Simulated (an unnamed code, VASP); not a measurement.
**Cross-check of Mo2C between VASP and the unnamed code**

Aim: how closely do two programs agree when they are given the same cell, functional and k mesh? The cell is taken from a series of runs on this material, whose earlier steps may have relaxed, scaled, displaced or heated it; both programs get it as it stands.

Main program and level: unnamed code; plane waves, with VASP 6.6.1 beside it; PBEsol.

### Step 1. The starting structure

The cell holds 3 atoms: 1 C and 2 Mo. Its edges and angles: a = 3.049 Å, b = 3.049 Å, c = 28.600 Å, α = 90.0°, β = 90.0°, γ = 120.0°. Vacuum lies along c.

Coordinates:

```xyz
3
Lattice="3.0487 0.0000 0.0000 -1.5243 2.6402 0.0000 0.0000 0.0000 28.6000" Properties=species:S:1:pos:R:3
C     0.0000    0.0000   10.0000
Mo    0.0000    1.7602   11.1025
Mo    1.5243    0.8801    8.8975
```

### Step 2. VASP: zone-centre phonons, PBEsol

Second derivatives magnify differences that forces hide, and they need a tight electronic threshold.

Lines of VASP's logs that name or quote its potential files are left out.

File INCAR:

```
SYSTEM = Mo2C
PREC = Accurate
ENCUT = 600
EDIFF = 1E-08
NELM = 120
ISMEAR = 1
SIGMA = 0.2
LREAL = .FALSE.
ALGO = Normal
GGA = PS
NBANDS = 22
LASPH = .TRUE.
LORBIT = 11
LWAVE = .FALSE.
LCHARG = .FALSE.
ISIF = 2
IBRION = 8
GGA_COMPAT = .FALSE.
NELMDL = -8
KPAR = 2
```

File POSCAR:

```
Mo2C
1.0
    3.0486958949      0.0000000000      0.0000000000
   -1.5243479474      2.6402480934      0.0000000000
    0.0000000000      0.0000000000     28.6000000000
C Mo
1 2
Direct
    0.0000000000      0.0000000000      0.3496503497
    0.3333333333      0.6666666667      0.3882001410
    0.6666666667      0.3333333333      0.3111005584
```

File KPOINTS:

```
Automatic mesh
0
Gamma
18 18 1
0 0 0
```

Potentials, in the order of the species: C and Mo_sv (PBE family, release 64).

The run is started by

```bash
$ mpirun -np 2 vasp_std
```

Numbers of over 12 decimals in the logs are rounded to 6 here.

Log:

```text
[banner, memory and clock lines left out]
running    2 mpi-ranks, on    1 nodes
 distrk:  each k-point on    1 cores,    2 groups
 distr:  one band on    1 cores,    1 groups

 POSCAR found type information on POSCAR C Mo
 POSCAR found :  2 types and       3 ions
|                                                                             |
|               ----> ADVICE to this user running VASP <----                  |
|                                                                             |
|     You enforced a specific xc type in the INCAR file but a different       |
|     [... a line on the potential file left out ...]
|     I HOPE YOU KNOW WHAT YOU ARE DOING!                                     |
|                                                                             |

 LDA part: xc-table for (Slater+PW92), standard interpolation
 POSCAR, INCAR and KPOINTS ok, starting setup
 FFT: planning ... GRIDC
 FFT: planning ... GRID_SOFT
 FFT: planning ... GRID
 WAVECAR not read
 entering main loop
       N       E                     dE             d eps       ncg     rms          rms(c)
DAV:   1     0.287735103308E+03    0.28774E+03   -0.18956E+04  2180   0.129E+03
DAV:   2    -0.182317512568E+02   -0.30597E+03   -0.29578E+03  2142   0.331E+02
DAV:   3    -0.353909161032E+02   -0.17159E+02   -0.16249E+02  2068   0.703E+01
DAV:   4    -0.359651155111E+02   -0.57420E+00   -0.56402E+00  2040   0.117E+01
DAV:   5    -0.359821201472E+02   -0.17005E-01   -0.16972E-01  2030   0.179E+00
DAV:   6    -0.359829279729E+02   -0.80783E-03   -0.80769E-03  2212   0.324E-01
DAV:   7    -0.359829347450E+02   -0.67721E-05   -0.67718E-05  2098   0.330E-02
DAV:   8    -0.359829348879E+02   -0.14287E-06   -0.14269E-06  2198   0.420E-03    0.364E+01
DAV:   9    -0.308109149138E+02    0.51720E+01   -0.28371E+01  1814   0.339E+01    0.676E+00
DAV:  10    -0.306468921122E+02    0.16402E+00   -0.11156E+00  1928   0.783E+00    0.443E+00
DAV:  11    -0.306047391557E+02    0.42153E-01   -0.18981E-01  2000   0.234E+00    0.506E-01
DAV:  12    -0.305998549378E+02    0.48842E-02   -0.23599E-02  1966   0.779E-01    0.215E-01
DAV:  13    -0.305996565694E+02    0.19837E-03   -0.21584E-03  2044   0.354E-01    0.983E-02
DAV:  14    -0.305999687175E+02   -0.31215E-03   -0.19736E-04  2136   0.697E-02    0.446E-02
[...]
DAV:  21    -0.306013724138E+02   -0.56496E-05   -0.70823E-08  1766   0.991E-04    0.629E-04
DAV:  22    -0.306013856673E+02   -0.13254E-04   -0.84431E-07  1620   0.143E-03    0.451E-04
DAV:  23    -0.306013907921E+02   -0.51248E-05   -0.15884E-07  1612   0.716E-04    0.253E-04
DAV:  24    -0.306013934133E+02   -0.26212E-05   -0.92474E-08  1540   0.541E-04    0.670E-05
DAV:  25    -0.306013939477E+02   -0.53448E-06   -0.10795E-08  1440   0.211E-04    0.291E-05
DAV:  26    -0.306013940769E+02   -0.12911E-06   -0.15852E-09  1282   0.102E-04    0.149E-05
DAV:  27    -0.306013941284E+02   -0.51565E-07   -0.11889E-09  1266   0.812E-05    0.735E-06
DAV:  28    -0.306013941295E+02   -0.11146E-08    0.40444E-10  1234   0.354E-05
   1 F= -.30601394E+02 E0= -.30598251E+02  d E =-.942940E-02
 Linear response reoptimize wavefunctions to high precision
DAV:   1    -0.306013941285E+02    0.10173E-08    0.42608E-10  1210   0.250E-05
DAV:   2    -0.306013941286E+02   -0.12005E-09    0.49445E-10  1210   0.910E-06
DAV:   3    -0.306013941286E+02    0.47294E-10    0.50656E-10  1192   0.401E-06
 Linear response DOF=           4
 Linear response progress:
  Degree of freedom:   1/  4
       N       E                     dE             d eps       ncg     rms          rms(c)
RMM:   1    -0.127111536159E+00   -0.12711E+00    0.18560E-02  8673   0.188E+00
RMM:   2    -0.116187985317E+00    0.10924E-01   -0.13731E-02  6231   0.471E-01    0.308E-01
RMM:   3    -0.116549634770E+00   -0.36165E-03   -0.18025E-03  6251   0.192E-01    0.165E-01
RMM:   4    -0.117429255968E+00   -0.87962E-03   -0.82089E-04  6386   0.137E-01    0.197E-02
RMM:   5    -0.117302280893E+00    0.12698E-03   -0.49577E-05  6552   0.383E-02    0.499E-03
RMM:   6    -0.117298031917E+00    0.42490E-05   -0.62894E-06  7546   0.981E-03    0.188E-03
RMM:   7    -0.117292330674E+00    0.57012E-05   -0.37483E-07  6623   0.247E-03    0.370E-04
RMM:   8    -0.117296607833E+00   -0.42772E-05   -0.40094E-08  7486   0.893E-04    0.158E-04
RMM:   9    -0.117297343042E+00   -0.73521E-06    0.11639E-08  7657   0.285E-04    0.268E-05
RMM:  10    -0.117297635837E+00   -0.29280E-06    0.15697E-09  7175   0.776E-05    0.100E-05
RMM:  11    -0.117297584563E+00    0.51275E-07    0.27893E-09  7311   0.296E-05    0.553E-06
RMM:  12    -0.117297620917E+00   -0.36354E-07   -0.20828E-10  7328   0.120E-05    0.808E-07
RMM:  13    -0.117297614636E+00    0.62815E-08    0.10213E-09  6900   0.474E-06    0.255E-07
 first order change of Fermi-energy   0.14556E-02
 force on displaced ion       1 direction 1 : -16.594   0.000   0.000
 Linear response progress:
  Degree of freedom:   2/  4
       N       E                     dE             d eps       ncg     rms          rms(c)
RMM:   1    -0.149266449324E+00   -0.14927E+00    0.45282E-02  3968   0.187E+00
RMM:   2    -0.139570572901E+00    0.96959E-02   -0.12256E-02  2482   0.506E-01    0.603E-01
RMM:   3    -0.141572404251E+00   -0.20018E-02   -0.40629E-03  2374   0.325E-01    0.532E-01
RMM:   4    -0.142812158354E+00   -0.12398E-02   -0.73577E-03  2712   0.353E-01    0.335E-01
RMM:   5    -0.140393028471E+00    0.24191E-02   -0.16448E-03  2329   0.191E-01    0.306E-02
RMM:   6    -0.140290772204E+00    0.10226E-03   -0.68453E-05  2698   0.407E-02    0.833E-03
RMM:   7    -0.140255549749E+00    0.35222E-04   -0.60709E-06  2624   0.102E-02    0.241E-03
RMM:   8    -0.140248215403E+00    0.73343E-05   -0.81333E-07  2816   0.362E-03    0.707E-04
RMM:   9    -0.140247351362E+00    0.86404E-06   -0.45567E-07  2622   0.119E-03    0.192E-04
RMM:  10    -0.140247508661E+00   -0.15730E-06   -0.19991E-07  2997   0.411E-04    0.116E-04
RMM:  11    -0.140247576737E+00   -0.68076E-07   -0.50402E-08  2753   0.164E-04    0.442E-05
RMM:  12    -0.140247669607E+00   -0.92870E-07   -0.24092E-08  2463   0.100E-04    0.266E-05
RMM:  13    -0.140247587492E+00    0.82115E-07   -0.12503E-09  2700   0.477E-05    0.158E-05
RMM:  14    -0.140247586998E+00    0.49365E-09   -0.22626E-09  2702   0.439E-05    0.113E-05
 first order change of Fermi-energy  -0.41889E-02
 force on displaced ion       1 direction 3 :  -0.000  -0.000 -16.143
 Linear response progress:
  Degree of freedom:   3/  4
       N       E                     dE             d eps       ncg     rms          rms(c)
RMM:   1    -0.764560533439E+00   -0.76456E+00    0.37545E+00  7394   0.208E+01
RMM:   2    -0.556690493265E+00    0.20787E+00   -0.30793E-01 10445   0.399E+00    0.221E-01
RMM:   3    -0.555793147946E+00    0.89735E-03   -0.11107E-02 14545   0.612E-01    0.130E-01
RMM:   4    -0.554486498587E+00    0.13066E-02   -0.16942E-03 15615   0.220E-01    0.372E-02
RMM:   5    -0.554404743813E+00    0.81755E-04   -0.28235E-04 16652   0.738E-02    0.111E-02
RMM:   6    -0.554467344586E+00   -0.62601E-04   -0.19440E-04 15212   0.310E-02    0.129E-02
RMM:   7    -0.554525543748E+00   -0.58199E-04   -0.25025E-04 14584   0.186E-02    0.285E-03
RMM:   8    -0.554609474579E+00   -0.83931E-04   -0.18551E-04 14345   0.116E-02    0.117E-03
RMM:   9    -0.554609467517E+00    0.70617E-08   -0.99458E-05 15736   0.500E-03    0.320E-04
RMM:  10    -0.554607864491E+00    0.16030E-05   -0.63988E-05 15917   0.265E-03    0.110E-04
RMM:  11    -0.554607000589E+00    0.86390E-06   -0.40781E-05 16029   0.157E-03    0.922E-05
RMM:  12    -0.554608245140E+00   -0.12446E-05   -0.26618E-05 15460   0.102E-03    0.473E-05
RMM:  13    -0.554609316932E+00   -0.10718E-05   -0.16730E-05 15909   0.652E-04    0.292E-05
RMM:  14    -0.554610017665E+00   -0.70073E-06   -0.10288E-05 15874   0.421E-04    0.147E-05
RMM:  15    -0.554610687715E+00   -0.67005E-06   -0.63634E-06 15910   0.286E-04    0.772E-06
RMM:  16    -0.554610298323E+00    0.38939E-06   -0.40382E-06 13938   0.185E-04    0.143E-05
RMM:  17    -0.554610415473E+00   -0.11715E-06   -0.27554E-06 15397   0.115E-04    0.130E-05
RMM:  18    -0.554610424456E+00   -0.89831E-08   -0.17898E-06 16017   0.754E-05    0.151E-05
RMM:  19    -0.554610482883E+00   -0.58427E-07   -0.11668E-06 15237   0.535E-05    0.148E-05
 first order change of Fermi-energy   0.32399E-03
 force on displaced ion       2 direction 1 :  -8.901   0.003   0.001
 Linear response progress:
  Degree of freedom:   4/  4
       N       E                     dE             d eps       ncg     rms          rms(c)
RMM:   1    -0.988087388949E+00   -0.98809E+00    0.39063E+00  1688   0.210E+01
RMM:   2    -0.778394425094E+00    0.20969E+00   -0.32739E-01  2358   0.405E+00    0.555E-01
RMM:   3    -0.779018184009E+00   -0.62376E-03   -0.72080E-03  2933   0.579E-01    0.346E-01
RMM:   4    -0.785566236098E+00   -0.65481E-02   -0.11263E-02  3057   0.496E-01    0.590E-01
RMM:   5    -0.777383640171E+00    0.81826E-02   -0.37627E-03  2556   0.294E-01    0.476E-02
RMM:   6    -0.777442213373E+00   -0.58573E-04   -0.35921E-04  3148   0.840E-02    0.233E-02
RMM:   7    -0.777500620356E+00   -0.58407E-04   -0.66862E-05  3236   0.301E-02    0.571E-03
RMM:   8    -0.777549827907E+00   -0.49208E-04   -0.91767E-06  3348   0.132E-02    0.253E-03
RMM:   9    -0.777564869561E+00   -0.15042E-04   -0.28552E-06  3420   0.590E-03    0.829E-04
RMM:  10    -0.777563834478E+00    0.10351E-05   -0.28682E-06  3598   0.273E-03    0.450E-04
RMM:  11    -0.777563819710E+00    0.14768E-07   -0.46011E-07  3260   0.130E-03    0.142E-04
RMM:  12    -0.777566019670E+00   -0.22000E-05    0.27233E-09  3224   0.840E-04    0.117E-04
RMM:  13    -0.777566456355E+00   -0.43668E-06   -0.11527E-08  3365   0.494E-04    0.561E-05
RMM:  14    -0.777567703431E+00   -0.12471E-05    0.49617E-08  3209   0.380E-04    0.492E-05
RMM:  15    -0.777568421962E+00   -0.71853E-06    0.28561E-07  3298   0.234E-04    0.185E-05
RMM:  16    -0.777568415293E+00    0.66690E-08    0.11431E-07  3452   0.135E-04    0.903E-06
RMM:  17    -0.777568377627E+00    0.37666E-07    0.97912E-08  3381   0.862E-05    0.714E-06
RMM:  18    -0.777568413900E+00   -0.36273E-07    0.66653E-08  3241   0.665E-05    0.449E-06
RMM:  19    -0.777568398221E+00    0.15679E-07    0.49121E-08  3289   0.403E-05    0.279E-06
RMM:  20    -0.777568415596E+00   -0.17375E-07    0.38165E-08  3161   0.270E-05    0.106E-06
RMM:  21    -0.777568429881E+00   -0.14285E-07    0.21628E-08  2960   0.192E-05    0.816E-07
RMM:  22    -0.777568431485E+00   -0.16033E-08    0.12937E-08  2964   0.136E-05    0.641E-07
 first order change of Fermi-energy  -0.58078E+00
 force on displaced ion       2 direction 3 :  -0.000   0.000 -15.567
 Linear response finished
```

OUTCAR, selected parts (step 2):

```text
ion  position               nearest neighbor table
   1  0.000  0.000  0.350-   2 2.08   3 2.08   2 2.08   3 2.08   3 2.08   2 2.08
   2  0.333  0.667  0.388-   1 2.08   1 2.08   1 2.08   3 2.82   3 2.82   3 2.82
   3  0.667  0.333  0.311-   1 2.08   1 2.08   1 2.08   2 2.82   2 2.82   2 2.82

  LATTYP: Found a hexagonal cell.
 ALAT       =     3.0486958949
 C/A-ratio  =     9.3810602913

 Subroutine GETGRP returns: Found 12 space group operations
 (whereof  6 operations were pure point group operations)

The static configuration has the point symmetry C_3v.
 The point group associated with its full space group is D_3d.

 Found     37 irreducible k-points:

   k-points           NKPTS =     37   k-points in BZ     NKDIM =     37   number of bands    NBANDS=     22

   dimension x,y,z NGX =    24 NGY =   24 NGZ =  240
   dimension x,y,z NGXF=    48 NGYF=   48 NGZF=  480

   ENCUT  =  600.0 eV  44.10 Ry    6.64 a.u.   6.09  6.09 57.12*2*pi/ulx,y,z

   NELECT =      32.0000    total number of electrons

 k-points in reciprocal lattice and weights: Automatic mesh
   0.00000000  0.00000000  0.00000000       0.003
   0.05555556  0.00000000  0.00000000       0.019
   0.11111111  0.00000000  0.00000000       0.019
   0.16666667  0.00000000  0.00000000       0.019
   0.22222222  0.00000000  0.00000000       0.019
   0.27777778  0.00000000  0.00000000       0.019
   0.33333333  0.00000000  0.00000000       0.019
   0.38888889  0.00000000  0.00000000       0.019
   0.44444444  0.00000000  0.00000000       0.019
[...]
0.33333333  0.27777778  0.00000000       0.037
   0.33333333  0.33333333  0.00000000       0.006

 average (electrostatic) potential at core
       1 -57.8379       2 -83.8447       3 -83.8447

  Total       -1.9232493     -1.9232493      0.0404951     -0.0000000     -0.0000000     -0.0000000
  in kB      -13.3850900    -13.3850900      0.2818309     -0.0000000     -0.0000000     -0.0000000
  external PRESSURE =      -8.8294497 kB  Pullay stress =       0.0000000 kB

  energy-cutoff  :      600.00
  volume of cell :      230.21
      direct lattice vectors                 reciprocal lattice vectors
     3.048695895  0.000000000  0.000000000     0.328009101  0.189376143  0.000000000
    -1.524347947  2.640248093  0.000000000     0.000000000  0.378752286  0.000000000
     0.000000000  0.000000000 28.600000000     0.000000000  0.000000000  0.034965035

 POSITION                                       TOTAL-FORCE (eV/Angst)
 -----------------------------------------------------------------------------------
      0.00000      0.00000     10.00000        -0.000000      0.000000      0.000000
     -0.00000      1.76017     11.10252         0.000000      0.000000      0.038889
      1.52435      0.88008      8.89748        -0.000000     -0.000000     -0.038889
 -----------------------------------------------------------------------------------
    total drift:                               -0.000000     -0.000000      0.000030

 Eigenvectors and eigenvalues of the dynamical matrix
 ----------------------------------------------------

   1 f  =   18.941496 THz   119.012931 2PiTHz  631.820308 cm-1    78.335699 meV
             X         Y         Z           dx          dy          dz
      0.000000  0.000000 10.000000    -0.663226   -0.707981    0.000000
     -0.000000  1.760165 11.102524     0.117317    0.125234   -0.000000
      1.524348  0.880083  8.897476     0.117317    0.125234   -0.000000

   2 f  =   18.941496 THz   119.012931 2PiTHz  631.820308 cm-1    78.335699 meV
             X         Y         Z           dx          dy          dz
      0.000000  0.000000 10.000000    -0.707981    0.663226   -0.000000
     -0.000000  1.760165 11.102524     0.125234   -0.117317    0.000000
      1.524348  0.880083  8.897476     0.125234   -0.117317    0.000000

   3 f  =   18.681463 THz   117.379096 2PiTHz  623.146543 cm-1    77.260290 meV
             X         Y         Z           dx          dy          dz
      0.000000  0.000000 10.000000    -0.000000    0.000000    0.970146
     -0.000000  1.760165 11.102524     0.000000   -0.000000   -0.171489
      1.524348  0.880083  8.897476     0.000000    0.000000   -0.171489

   4 f  =    7.666987 THz    48.173099 2PiTHz  255.743152 cm-1    31.708095 meV
             X         Y         Z           dx          dy          dz
      0.000000  0.000000 10.000000    -0.000000   -0.000000    0.000000
     -0.000000  1.760165 11.102524     0.000000    0.000000   -0.707107
      1.524348  0.880083  8.897476    -0.000000   -0.000000    0.707107

   5 f  =    4.921466 THz    30.922484 2PiTHz  164.162443 cm-1    20.353540 meV
             X         Y         Z           dx          dy          dz
      0.000000  0.000000 10.000000    -0.000000   -0.000000   -0.000000
     -0.000000  1.760165 11.102524     0.483429    0.516039   -0.000000
      1.524348  0.880083  8.897476    -0.483429   -0.516039   -0.000000

   6 f  =    4.921466 THz    30.922484 2PiTHz  164.162443 cm-1    20.353540 meV
             X         Y         Z           dx          dy          dz
      0.000000  0.000000 10.000000     0.000000    0.000000   -0.000000
     -0.000000  1.760165 11.102524     0.516039   -0.483429    0.000000
      1.524348  0.880083  8.897476    -0.516039    0.483429    0.000000

   7 f/i=    0.000606 THz     0.003810 2PiTHz    0.020224 cm-1     0.002507 meV
             X         Y         Z           dx          dy          dz
      0.000000  0.000000 10.000000    -0.231449   -0.072975   -0.000000
     -0.000000  1.760165 11.102524    -0.654220   -0.206274   -0.000000
      1.524348  0.880083  8.897476    -0.654220   -0.206274   -0.000000

   8 f/i=    0.000606 THz     0.003810 2PiTHz    0.020224 cm-1     0.002507 meV
             X         Y         Z           dx          dy          dz
      0.000000  0.000000 10.000000    -0.072975    0.231449    0.000000
     -0.000000  1.760165 11.102524    -0.206274    0.654220    0.000000
      1.524348  0.880083  8.897476    -0.206274    0.654220    0.000000

   9 f/i=    0.003644 THz     0.022894 2PiTHz    0.121541 cm-1     0.015069 meV
             X         Y         Z           dx          dy          dz
      0.000000  0.000000 10.000000     0.000000    0.000000   -0.242522
     -0.000000  1.760165 11.102524     0.000000    0.000000   -0.685997
      1.524348  0.880083  8.897476     0.000000    0.000000   -0.685997

 ELASTIC MODULI CONTR FROM IONIC RELAXATION (kBar)
 Direction    XX          YY          ZZ          XY          YZ          ZX
 --------------------------------------------------------------------------------
 XX        -293.4842   -270.5138   -331.2815     -0.0000    -32.3592     -0.0000
 YY        -270.5138   -293.4842   -331.2815     -0.0000     32.3592      0.0000
 ZZ        -331.2815   -331.2815   -389.1766     -0.0000     -0.0000     -0.0000
 XY          -0.0000     -0.0000     -0.0000    -11.4852      0.0000    -39.9748
 YZ         -32.3592     32.3592     -0.0000      0.0000    -91.1711     -0.0000
 ZX          -0.0000      0.0000     -0.0000    -39.9748     -0.0000   -139.1340
 --------------------------------------------------------------------------------
```

[end of part 1 of 2]

[Lines on the potential files, build, host, timing and source positions are cut from VASP's logs without a mark.]

[Logs are printed without paths, hosts, clocks, repeated set-up lines and the standing remarks that a program may print on its own settings, such as how far it seeks lower states.]

[Hosts, paths, dates, database ids (printed as entryN), source tags and the programs' standing remarks are cut or masked in the printed files.]

[VASP runs that did not converge can be left out without a line of their own.]
